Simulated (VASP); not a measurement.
All values below come from PBEsol GGA, VASP's PBE PAW potentials (set 64) (plane waves; VASP).

VASP input:

### INCAR
```
SYSTEM  =  NaBi
PREC  =  Accurate; ENCUT  =  400; LREAL  =  .False.
LASPH  =  .True.
EDIFF  =  1E-7; NELM  =  100; ALGO  =  Normal
LMAXMIX  =  4
ISMEAR  =  -5
GGA  =  PS
ISIF  =  2
LWAVE  =  .False.; LCHARG  =  .True.; LORBIT  =  11
NEDOS  =  601
```

### POSCAR
```
NaBi
1
    3.3972652958     0.0000000000    -0.0000000000
   -0.0000000000     3.3972652958    -0.0000000000
    0.0000000000     0.0000000000     4.7982488512
Na Bi
1 1
Direct
  0.5000000000   0.5000000000   0.5000000000
  0.0000000000   0.0000000000   0.0000000000
```

KPOINTS:
```
Automatic mesh
0
Gamma
12 12 9
0 0 0
```

POTCAR, in this order: Na_pv Bi_d (PBE.64 set). Program: vasp_std.

The run wrote:

### OSZICAR
```
       N       E                     dE             d eps       ncg     rms          rms(c)
DAV:   1     0.172135780021E+03    0.17214E+03   -0.10763E+04  4200   0.146E+03
DAV:   2     0.403540740451E+01   -0.16810E+03   -0.16696E+03  4368   0.384E+02
DAV:   3    -0.615747185771E+01   -0.10193E+02   -0.10157E+02  5383   0.115E+02
DAV:   4    -0.637563271126E+01   -0.21816E+00   -0.21808E+00  5018   0.187E+01
DAV:   5    -0.638432536954E+01   -0.86927E-02   -0.86918E-02  6077   0.299E+00    0.101E+00
DAV:   6    -0.635607248517E+01    0.28253E-01   -0.23033E-02  5374   0.251E+00    0.567E-01
DAV:   7    -0.634282426664E+01    0.13248E-01   -0.28900E-02  5082   0.237E+00    0.143E-01
DAV:   8    -0.634261845080E+01    0.20582E-03   -0.30947E-03  5026   0.774E-01    0.327E-02
DAV:   9    -0.634260052631E+01    0.17924E-04   -0.15071E-04  5835   0.178E-01    0.942E-03
DAV:  10    -0.634259873428E+01    0.17920E-05   -0.89886E-06  5657   0.315E-02    0.212E-03
DAV:  11    -0.634260118523E+01   -0.24510E-05   -0.56772E-07  5196   0.898E-03    0.431E-04
DAV:  12    -0.634260117346E+01    0.11776E-07   -0.24118E-08  2800   0.265E-03
   1 F= -.63426012E+01 E0= -.63426012E+01  d E =0.000000E+00
```

OUTCAR:
```
------------------------ aborting loop because EDIFF is reached ----------------------------------------
  FORCE on cell =-STRESS in cart. coord.  units (eV):
  Direction    XX          YY          ZZ          XY          YZ          ZX
  --------------------------------------------------------------------------------------
  Total       -0.1817663     -0.1817663      0.1789804      0.0000000      0.0000000     -0.0000000
  in kB       -5.2587468     -5.2587468      5.1781456      0.0000000      0.0000000     -0.0000000
  external PRESSURE =      -1.7797827 kB  Pullay stress =       0.0000000 kB
  volume of cell :       55.38
      direct lattice vectors                 reciprocal lattice vectors
     3.397265296  0.000000000  0.000000000     0.294354404  0.000000000  0.000000000
     0.000000000  3.397265296  0.000000000     0.000000000  0.294354404  0.000000000
     0.000000000  0.000000000  4.798248851     0.000000000  0.000000000  0.208409366
  FREE ENERGIE OF THE ION-ELECTRON SYSTEM (eV)
  ---------------------------------------------------
  free  energy   TOTEN  =        -6.3426011735 eV

  energy  without entropy=       -6.3426011735  energy(sigma->0) =       -6.34260117

 total charge

# of ion       s       p       d       tot
------------------------------------------
    1        0.068   5.988   0.000   6.056
    2        1.504   1.421   9.896  12.821
--------------------------------------------------
tot          1.572   7.408   9.896  18.877
```
(Selected blocks of OUTCAR.)

For a metal the tetrahedron method with Blöchl corrections gives inexact stress and forces.

The structure comes from a computed database's NaBi entry (P4/mmm); how it stands against other phases isn't given here. It was relaxed first.
